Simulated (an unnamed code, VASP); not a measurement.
# ZrTeSe: VASP beside the unnamed code

Aim: how closely do two programs agree when they are given the same cell, functional and k mesh? The cell is taken from a series of runs on this material, whose earlier steps may have relaxed, scaled, displaced or heated it; both programs get it as it stands.

Program: the unnamed code. Level of theory: plane waves, with VASP 6.6.1 beside it; PBE. Results are calculated unless marked as measured.

### 1. Starting point

The cell holds 3 atoms: 1 Zr, 1 Se and 1 Te. Cell: a = 3.811 Å, b = 3.811 Å, c = 30.000 Å, α = 90.0°, β = 90.0°, γ = 120.0°. Vacuum lies along c.

Coordinates:

```cif
data_structure
_symmetry_space_group_name_H-M 'P 1'
_symmetry_Int_Tables_number 1
_cell_length_a 3.8112
_cell_length_b 3.8112
_cell_length_c 30.0000
_cell_angle_alpha 90.000
_cell_angle_beta 90.000
_cell_angle_gamma 120.000
_cell_volume 377.38
loop_
_atom_site_label
_atom_site_type_symbol
_atom_site_fract_x
_atom_site_fract_y
_atom_site_fract_z
_atom_site_occupancy
Zr1 Zr 0.00000 0.00000 0.33668 1
Se2 Se 0.33333 0.66667 0.38744 1
Te3 Te 0.66667 0.33333 0.27255 1
```

### 2. The unnamed code: zone-centre phonons, PBE

The unnamed code runs on its PAW soft_1 files.

Second derivatives magnify differences that forces hide, and they need a tight electronic threshold.

input.yaml

```yaml
crystal:
  lattice:
    - [3.811203003, 0.0, 0.0]
    - [-1.9056015015, 3.3005986196, 0.0]
    - [0.0, 0.0, 30.0]
  atoms:
    - { symbol: Zr, position: [0.0, 0.0, 0.3366780034] }
    - { symbol: Se, position: [0.3333333333, 0.6666666667, 0.3874410205] }
    - { symbol: Te, position: [0.6666666667, 0.3333333333, 0.2725476429] }
  periodic: [true, true, false]
kpoints:
  mp_grid: { grid: [12, 12, 1] }
hamiltonian:
  xc: pbe
  pseudopotentials: { kind: paw, paw: { folder: soft_1 } }
scf:
  occupations: { method: methfessel_paxton, width: 0.2 }
output:
  eigenvalues: true
phonons:
  method: dfpt
```

On the command line:

```console
$ dft run input.yaml --threads 4 --pin off --max-ram 16384MiB --backend cpu --events-out ev --progress --plain --runs-dir out
```

Numbers of over 12 decimals in the logs are rounded to 6 here.

Log:

```text
Engine: dft, aarch64-unknown-linux-gnu
Pseudopotentials: kind: paw
Pseudopotential: Zr, paw, valence charge 12, recommended cutoff 420 eV (normal), soft_1/Zr.paw
Pseudopotential: Se, paw, valence charge 16, recommended cutoff 420 eV (normal), soft_1/Se.paw
Pseudopotential: Te, paw, valence charge 16, recommended cutoff 420 eV (normal), soft_1/Te.paw
Functional definition: PBE
  parameter kappa = 0.804
  parameter beta = 0.066725
  exchange = pbe_x(kappa = kappa, mu = beta*pi^2/3)
  correlation = pbe_c(beta = beta)
Crystal: 3 atoms, lattice volume = 377.378 Å³
Basis set: ecut = 420 eV, 7361 PW (Γ), exchange–correlation on 54×54×432 points (8 copies of the dense FFT grid, shifted against one another)
Bands: 27, of which v1, the nominal top of the filled ones, is band 22 counted from 1 (21 counted from 0)
Symmetry: 6 space group operations
k-points: 43 of 144 (irreducible under 2 space group operations, time reversal used)
Non-local potential: Zr, projectors of the file, l = 0: 3, l = 1: 2, l = 2: 2, l = 3: 1
Non-local potential: Se, projectors of the file, l = 0: 2, l = 1: 2, l = 2: 3, l = 3: 1
Non-local potential: Te, projectors of the file, l = 0: 2, l = 1: 2, l = 2: 2, l = 3: 1
PAW form: soft (Blöchl's): semilocal exchange-correlation on the pseudo side does not see the compensation charge
PAW one-centre angular grid: Zr, 590 points (default); XC on 64 Gauss nodes
PAW one-centre angular grid: Se, 590 points (default); XC on 64 Gauss nodes
PAW one-centre angular grid: Te, 590 points (default); XC on 64 Gauss nodes
Initial density: superposition of atomic densities (neutral atoms: chi_scale 0, normalization atom)
Initial wavefunctions: pseudopotential atomic-orbital guess
Functional: x = pbe(κ = 0.804, μ = 0.219515), c = pbe(β = 0.066725)
iter 1 solved again at ethr=3.09e-3 eV; its pass at ethr=3.10e-3 eV (dr2=1.36e0 eV) is discarded
SCF iter   1: F=—  HF=-16636.685232 eV  |F-HF|=—  |Δ(HF+E_count)|=         —  Δρ=1.42e-2  dr2=1.37e0  ethr=3.09e-3  ⟨swp⟩=1.1  Hψ=9485  notcnv=0
preconditioner: auto → LDOS  [metal: Δε(μ)=0.045 eV  Ē_g=7.670 eV  σ=0.200 eV  W_gap=0.19  n_scr=24 (ndim 8)  ℏωp=7.6 eV  f_vac=0.748  D(μ)=0.81/eV (n_scr^D=4)  β→1.0]
SCF iter   2: F=—  HF=-16636.819613 eV  |F-HF|=—  |Δ(HF+E_count)|=   1.34e-1  S|Δr|=    0.00e0  Δρ=1.10e-2  dr2=2.57e0  ethr=3.09e-3  ⟨swp⟩=6.7  Hψ=3534  notcnv=0  defer=6
SCF iter   3: F=—  HF=-16636.371091 eV  |F-HF|=—  |Δ(HF+E_count)|=   4.49e-1  S|Δr|=    0.00e0  Δρ=3.05e-3  dr2=2.17e-1  ethr=3.09e-3  ⟨swp⟩=4.1  Hψ=2910  notcnv=0  defer=6
SCF iter   4: F=—  HF=-16636.350589 eV  |F-HF|=—  |Δ(HF+E_count)|=   2.05e-2  S|Δr|=    0.00e0  Δρ=1.07e-3  dr2=7.46e-3  ethr=4.92e-4  ⟨swp⟩=2.7  Hψ=1745  notcnv=0  defer=6
SCF iter   5: F=—  HF=-16636.349292 eV  |F-HF|=—  |Δ(HF+E_count)|=   1.30e-3  S|Δr|=    0.00e0  Δρ=2.71e-4  dr2=4.15e-4  ethr=1.70e-5  ⟨swp⟩=4.0  Hψ=2677  notcnv=0  defer=6
SCF iter   6: F=—  HF=-16636.349368 eV  |F-HF|=—  |Δ(HF+E_count)|=   7.59e-5  S|Δr|=    0.00e0  Δρ=6.69e-5  dr2=2.45e-5  ethr=9.44e-7  ⟨swp⟩=2.8  Hψ=2275  notcnv=0  defer=6
SCF iter   7: F=—  HF=-16636.349383 eV  |F-HF|=—  |Δ(HF+E_count)|=   1.54e-5  S|Δr|=    0.00e0  Δρ=1.62e-5  dr2=2.10e-6  ethr=5.56e-8  ⟨swp⟩=3.8  Hψ=2581  notcnv=0  defer=6
SCF iter   8: F=—  HF=-16636.349463 eV  |F-HF|=—  |Δ(HF+E_count)|=   7.94e-5  S|Δr|=    0.00e0  Δρ=5.07e-6  dr2=6.39e-8  ethr=4.78e-9  ⟨swp⟩=2.6  Hψ=1636  notcnv=0  defer=6
SCF iter   9: F=—  HF=-16636.349463 eV  |F-HF|=—  |Δ(HF+E_count)|=   4.05e-7  S|Δr|=    0.00e0  Δρ=1.16e-6  dr2=4.77e-9  ethr=1.45e-10  ⟨swp⟩=3.8  Hψ=2782  notcnv=0  defer=6
SCF iter  10: F=—  HF=-16636.349463 eV  |F-HF|=—  |Δ(HF+E_count)|=   2.28e-8  S|Δr|=    0.00e0  Δρ=4.52e-7  dr2=1.39e-9  ethr=1.08e-11  ⟨swp⟩=3.1  Hψ=2378  notcnv=0  defer=6
SCF iter  11: F=—  HF=-16636.349463 eV  |F-HF|=—  |Δ(HF+E_count)|=  9.24e-10  S|Δr|=    0.00e0  Δρ=1.03e-7  dr2=3.42e-11  ethr=3.17e-12  ⟨swp⟩=3.1  Hψ=2451  notcnv=0  defer=6
SCF iter  12: F=-16636.349463 eV  HF=-16636.349463 eV  |F-HF|=3.13e-10  |Δ(HF+E_count)|=   1.31e-9  S|Δr|=    0.00e0  Δρ=2.64e-8  dr2=3.95e-12  ethr=1.00e-12  ⟨swp⟩=16.7  Hψ=8927  notcnv=0
SCF 1 converged in 12 iterations: F = -16636.349463 eV  dr2 = 3.95e-12
  greatest PAW one-centre occupation: 1.000 electrons in one spin orbital (limit 2), on the Se atom at site 1 (counted from 0), in its partial waves of l = 2
DFPT response loops at Γ: preconditioner auto → none (partly filled bands, converged f_vac=0.756); β = 0.50; Broyden in place of MSR1
SCF converged after 12 iterations
Stability not checked: this state was not tested for a lower state beside it, because cold or Methfessel-Paxton smearing, or corrected tetrahedra, fill the levels in a way that the test cannot read (fill_not_monotonic; see scf.lower_state_search)
Free energy (F): -16636.349463 eV
Harris-Foulkes:  -16636.349463 eV  (|F-HF|=3.13e-10)
Internal energy: -16636.347134 eV  (E = F + TS)
E sigma→0 (E₀):  -16636.348881 eV
Entropy (-TS):   -0.002329 eV (-0.776 meV/atom)
Fermi energy:    -4.882084 eV
--- Per-component energies (eV) ---
  E_band       = -1396.393110
  E_kinetic    = 598.651763
  E_local      = -84510.694737  (includes V_loc(G=0)·N_el)
  E_nonlocal   = -214.509567
  E_hartree    = 41892.664267
  E_xc         = -362.530208
  E_vxc        = -375.378169  (∫ρ·V_xc dr)
  E_paw        = -9765.833682  (= ΣΔE_a)
  E_vpaw       = -679.790417  (= ΣTr[D̂ρ^β])
  E_aug_tail   = -0.000311  (compensation charges beyond the density's cutoff)
  E_ewald      = 35725.905341
  E_smearing   = -0.002329  (= −TS)
  E_closure    = -0.000000  (closes the sum)
  Σ components = -16636.349463   (vs F -16636.349463, Δ=0.00e0)
--- Band table (eV; the first three rows and the last of 43) ---
  k-point 0: bands = [... 18 lower, -7.4979, -6.6320, -4.4805, -4.4805, -4.1159, -4.1159, -3.8049, -1.0291, ... 1 higher]
  k-point 1: bands = [... 18 lower, -7.4776, -6.4274, -5.2408, -4.8769, -4.0467, -3.7100, -3.5306, -1.3839, ... 1 higher]
  k-point 2: bands = [... 18 lower, -7.4388, -6.5037, -6.0684, -5.3134, -4.2208, -3.2630, -3.2388, -1.8062, ... 1 higher]
  k-point 42: bands = [... 18 lower, -7.9464, -7.5892, -7.2944, -6.7111, -3.7416, -3.3046, -2.4127, -1.6891, ... 1 higher]
--- Phonons (Γ-DFPT): 6 representative perturbations + reference, on 43 of 144 k-points (Σ response iterations 25) ---
  k mesh reduced under 2 symmetry operations, with k and −k counted as one. Each operation leaves every solved perturbation unchanged. A smaller set is not used because it would not reduce the number of displacements times k-points to solve
  ASR residual: 7.943e-5 → 0.000e0 eV/Å²; symmetrization residual: 7.777e-5 eV/Å²
  ASR residual per site (eV/Å²): 7.94e-5 2.55e-5 6.16e-5
  Γ frequencies (cm⁻¹): 0.00 0.00 0.00 92.05 92.05 145.26 145.26 154.78 246.83
  non-analytic LO–TO correction: not included (Born effective charges unavailable; polar crystals: no LO–TO splitting at Γ)
```

Wall time 88 s (4 threads of Arm Neoverse V2, shared host); peak memory 1.8 GiB.

[end of part 1 of 2]

[Lines on the potential files, build, host, timing and source positions are cut from VASP's logs without a mark.]

[Logs are printed without paths, hosts, clocks, repeated set-up lines and the standing remarks that a program may print on its own settings, such as how far it seeks lower states.]

[Hosts, paths, dates, database ids (printed as entryN), source tags and the programs' standing remarks are cut or masked in the printed files.]

[VASP runs that did not converge can be left out without a line of their own.]
